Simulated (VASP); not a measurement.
All values below come from PBE GGA, VASP's PBE PAW potentials (set 64) (plane waves; VASP 6.6.1).

A VASP calculation is set up with these files.

### INCAR
```
GGA  =  PE
PREC  =  Accurate
EDIFF  =  1E-7   ! SCF stop (eV)
SYSTEM  =  Na2S
ISMEAR  =  0   ! Gaussian
LREAL  =  .FALSE.
SIGMA  =  0.05
ALGO  =  Normal   ! blocked Davidson
LASPH  =  .TRUE.   ! aspherical one-centre terms
NELM  =  100   ! most electronic steps
ISIF  =  2
LCHARG  =  .FALSE.
ENCUT  =  480   ! plane-wave cut-off (eV)
LWAVE  =  .FALSE.
```

**KPOINTS**
```
Automatic mesh
0
Gamma
6 6 6
0 0 0
```

**POSCAR**
```
Na2S
1
    0.0000000000     3.2596642035     3.2596642035
    3.2760444256     0.0000000000     3.2596642035
    3.2760444256     3.2596642035     0.0000000000
Na S
2 1
Direct
  0.2500000000   0.2500000000   0.2500000000
  0.7500000000   0.7500000000   0.7500000000
  0.0000000000   0.0000000000   0.0000000000
```

POTCAR, in this order: Na_pv S (PBE.64 set). Program: vasp_std.

Q: What will the output report for the number of irreducible k-points (NKPTS), number of bands (NBANDS), largest plane-wave count, number of space-group operations, FFT grid (NGX, NGY, NGZ)?

A: 
| Quantity | Result |
|---|---|
| number of irreducible k-points (NKPTS) | 30 |
| number of bands (NBANDS) | 14 |
| largest plane-wave count | 1678 |
| number of space-group operations | 16 |
| FFT grid (NGX, NGY, NGZ) | 36 × 36 × 36 |

The compound is Na2S in the antifluorite structure. This cell was strained or had an atom moved on purpose.
